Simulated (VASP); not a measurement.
Computed with PW91 GGA, VASP's PBE PAW potentials (set 64) (plane waves; VASP).

The input files of a VASP run:

POSCAR:
```
TiN
1.0
  0.0000000000   2.1246292889   2.1246292889
  2.1246292889   0.0000000000   2.1246292889
  2.1246292889   2.1246292889   0.0000000000
Ti N
1 1
Direct
  0.0000000000   0.0000000000   0.0000000000
  0.5000000000   0.5000000000   0.5000000000
```

### INCAR
```
GGA=91
LWAVE=.FALSE.
LCHARG=.TRUE.
LASPH=.TRUE.   # aspherical one-centre terms
LORBIT=11   # lm-projected
LREAL=.FALSE.   # projection in real space or not
ISMEAR=-5
ENCUT=520
NEDOS=601   # DOS grid
LMAXMIX=4   # l cut-off of mixed one-centre charges
NELM=100
ALGO=Normal
SYSTEM=TiN
EDIFF=1E-7
ISIF=2   # forces and stress, cell fixed
PREC=Accurate
```

KPOINTS:
```
Automatic
0
gamma
  17 17 17
```

POTCAR, in this order: Ti_sv N (PBE.64 set). Program: vasp_std.

What will the output report for the number of irreducible k-points (NKPTS), largest plane-wave count, number of space-group operations, FFT grid (NGX, NGY, NGZ)?

The number of irreducible k-points (NKPTS) comes out as 165 and the largest plane-wave count is 534. The number of space-group operations is 48. The FFT grid (NGX, NGY, NGZ) is 24 × 24 × 24.

The compound is TiN in the rock salt structure. It was relaxed first. The electron count is odd and the run is not spin-polarised, which forces a metal.
